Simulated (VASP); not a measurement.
Computed with PBE GGA, VASP's PBE PAW potentials (set 64) (plane waves; VASP).

Input for VASP

### KPOINTS
```
K-points
0
gamma
  6 6 1
0 0 0
```

### INCAR
```
! general
SYSTEM =TiSe2
PREC   =Accurate
ENCUT  =525
LREAL  =.FALSE.   ! projection in real space or not
LASPH  =.TRUE.   ! aspherical one-centre terms

! electronic loop
EDIFF  =1E-6
NELM   =100   ! most electronic steps
ALGO   =Normal
LMAXMIX=4   ! l cut-off of mixed one-centre charges

! smearing
ISMEAR =0
SIGMA  =0.136

! functional
GGA    =PE   ! PBE

! ions
ISIF   =2   ! forces and stress, cell fixed

! output
LWAVE  =.FALSE.
LCHARG =.FALSE.
```

POSCAR:
```
TiSe2
1
    3.5433350000     0.0000000000     0.0000000000
   -1.7716680000     3.0686190000     0.0000000000
    0.0000000000     0.0000000000    16.9400230000
Ti Se
1 2
Direct
  0.0000000000   0.0000000000   0.5000000000
  0.3333330000   0.6666670000   0.5867770000
  0.6666670000   0.3333330000   0.4132230000
```

POTCAR, in this order: Ti_sv Se (PBE.64 set). Program: vasp_std.

**Question.** What will the output report for the number of irreducible k-points (NKPTS), largest plane-wave count, number of space-group operations, FFT grid (NGX, NGY, NGZ)?

**Answer.** 
| Quantity | Value |
|---|---|
| number of irreducible k-points (NKPTS) | 7 |
| largest plane-wave count | 5115 |
| number of space-group operations | 12 |
| FFT grid (NGX, NGY, NGZ) | 28 × 28 × 128 |

The cell is a sheet with vacuum, built from a generated structure.
